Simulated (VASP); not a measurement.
VASP runs on BaMg₂As₂ (space group P1) share one base input (PBEsol GGA, plane waves, VASP's PBE PAW potentials (set 64)) and change the settings named in each case.

File POSCAR:
```
Ba(MgAs)2
1
    4.4929800000     0.0000000000     0.0000000000
   -2.2464900000     3.8910350000     0.0000000000
    0.0000000000     0.0000000000     7.7700600000
Ba Mg As
1 2 2
Direct
 -0.0038770000  -0.0101150000  -0.0047740000
  0.6771280000   0.3417800000   0.3761850000
  0.3342270000   0.6661660000   0.6260160000
  0.6531690000   0.3238920000   0.7241610000
  0.3393530000   0.6782770000   0.2784120000
```

**KPOINTS**
```
Regular mesh
0
Gamma
  4 4 2
```

### INCAR
```
SIGMA=0.05   ! width (eV)
ENCUT=300
GGA=PS   ! PBEsol
LCHARG=F
LWAVE=F
ALGO=Normal
ISMEAR=-1   ! Fermi-Dirac
LMAXMIX=4
EDIFF=1E-6
PREC=Accurate
LASPH=T   ! aspherical one-centre terms
SYSTEM=Ba(MgAs)2
LREAL=F
ISIF=2   ! forces and stress, cell fixed
NELM=100
```

POTCAR, in this order: Ba_sv Mg As (PBE.64 set). Program: vasp_std.

```json
[
 {"change": "base run", "E(σ→0) (eV/atom)": "-4.0828", "pressure (GPa)": "-0.73", "largest force (eV/Å)": "0.336"},
 {"change": "GGA removed, POTCAR Ba_sv Mg As (LDA.64 set)", "E(σ→0) (eV/atom)": "-4.2870", "pressure (GPa)": "-2.41", "largest force (eV/Å)": "0.284"},
 {"change": "GGA_COMPAT = .FALSE., LNONCOLLINEAR = .TRUE., LSORBIT = .TRUE., MAGMOM = 0.0 0.0 0.0 0.0 0.0 0.0 0.0 0.0 0.0 0.0 0.0 0.0 0.0 0.0 0.0, program vasp_ncl", "E(σ→0) (eV/atom)": "-4.1271", "pressure (GPa)": "-0.74", "largest force (eV/Å)": "0.337"},
 {"change": "KPOINTS 5×5×3 Γ-centred mesh", "E(σ→0) (eV/atom)": "-4.0909", "pressure (GPa)": "-0.76", "largest force (eV/Å)": "0.336"}
]
```
 Energies of different potentials or functionals have different zeros.  Unless said otherwise, spin-orbit coupling is left out, though it shifts the bands of the heavy elements here. At 300 eV the pressure can carry a Pulay error.

Left out are runs that ran out of time, are held back, or changed the cell or the kind of run, fixed moments of cells without a moment, rows past the twelfth, gaps on odd meshes, pressures of charged cells and columns that move by less than the noise.

The structure comes from a computed database's BaMg2As2 entry; how it stands against other phases isn't given here. The cell was not relaxed at this level, its atoms were moved at random.
